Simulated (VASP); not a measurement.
A convergence study with VASP on V (bcc): one setting is varied, all else stays as given below, so the limit is that of these other settings. Each run relaxes cell and ions from the cell shown.

```
CELL_PARAMETERS angstrom
     -1.51500     1.51500     1.51500
      1.51500    -1.51500     1.51500
      1.51500     1.51500    -1.51500
ATOMIC_POSITIONS crystal
  V  0.00000 0.00000 0.00000
```

Computed with LDA (Ceperley-Alder, Perdew-Zunger), VASP's LDA PAW potentials (set 64) (plane waves; VASP). The tightest run used: 550 eV cut-off, 22×22×22 Γ-centred mesh, first-order Methfessel-Paxton smearing of 0.10 eV, potentials V_sv.

```csv
setting,relaxed volume (Å³/atom),E (eV/atom),irreducible k-points
2×2×2 mesh,10.918,-10.6384,3
3×3×3 mesh,12.584,-10.0338,4
4×4×4 mesh,12.607,-10.0459,8
5×5×5 mesh,12.794,-9.8800,10
6×6×6 mesh,12.472,-9.8727,16
7×7×7 mesh,12.672,-9.9470,20
8×8×8 mesh,12.485,-9.9745,29
9×9×9 mesh,12.460,-9.9561,35
10×10×10 mesh,12.644,-9.9357,47
11×11×11 mesh,12.579,-9.9457,56
```

Task: These are the cheaper rows. Estimate the results at 22×22×22 mesh, and how far the last row shown lies from them.

Result: 
| quantity | tightest run | last row shown is off by |
|---|---|---|
| relaxed volume (Å³/atom) | 12.551 | 0.028 |
| E (eV/atom) | -9.9496 | 0.0039 |

VASP warned of too few bands at 2×2×2 mesh.

The crystal is elemental V in the bcc structure. The runs are not spin-polarised, so no magnetic state was tried. At the 2×2×2 mesh the highest band is occupied, so that row would need more bands.
